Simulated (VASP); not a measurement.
Input:

```
Re
1.0
    1.37464    -2.38094     0.00000
    1.37464     2.38094     0.00000
    0.00000     0.00000     4.44801
Re
2
Direct
  0.33333   0.66667   0.25000
  0.66667   0.33333   0.75000
```

Method: PBEsol GGA, VASP's PBE PAW potentials (set 64) (plane waves; VASP). Run with 480 eV cut-off, 18×18×10 Γ-centred mesh, first-order Methfessel-Paxton smearing of 0.10 eV, potentials Re.

Each row applies one change to this cell, which was relaxed at other settings and keeps the small stress of the first row; at a fixed cut-off the stress holds a Pulay part, so it need not integrate to ΔE exactly. Stress is in GPa, positive when the cell is compressed.

| change | ΔE (meV/atom) | σxx | σyy | σzz | largest shear component, with its sign (GPa) | largest force (eV/Å) |
|---|---|---|---|---|---|---|
| none | 0.0 | 0.10 | 0.10 | -0.50 | 0.00 | 0.000 |
| atom 2 (Re) moved by 0.020 Å along x | 0.5 | 0.09 | 0.16 | -0.54 | -0.34 | 0.094 |
| atom 2 (Re) moved by -0.020 Å along x | 0.5 | 0.09 | 0.16 | -0.54 | 0.34 | 0.094 |
| atom 2 (Re) moved by 0.040 Å along x | 1.9 | 0.08 | 0.31 | -0.55 | -0.68 | 0.188 |
| atom 2 (Re) moved by -0.040 Å along x | 1.9 | 0.08 | 0.29 | -0.59 | 0.69 | 0.186 |
| atom 2 (Re) moved by 0.070 Å along x | 5.7 | 0.13 | 0.53 | -0.57 | -1.19 | 0.326 |
| atom 2 (Re) moved by -0.070 Å along x | 5.7 | 0.13 | 0.53 | -0.57 | 1.19 | 0.326 |
| atom 2 (Re) moved by 0.100 Å along x | 11.7 | 0.27 | 0.90 | -0.52 | -1.71 | 0.475 |
| atom 2 (Re) moved by -0.100 Å along x | 11.7 | 0.27 | 0.90 | -0.52 | 1.71 | 0.475 |
| atom 2 (Re) moved by 0.140 Å along x | 23.0 | 0.58 | 1.60 | -0.35 | -2.59 | 0.647 |
| atom 2 (Re) moved by -0.140 Å along x | 23.0 | 0.58 | 1.60 | -0.35 | 2.59 | 0.647 |
| atom 2 (Re) moved by 0.180 Å along x | 37.7 | 0.75 | 2.42 | 0.06 | -3.36 | 0.832 |
| atom 2 (Re) moved by -0.180 Å along x | 37.7 | 0.75 | 2.42 | 0.06 | 3.36 | 0.832 |

Failed runs are left out, and for metals the shear rows, which the mesh's noise covers.

The compound is Re in the hcp structure.
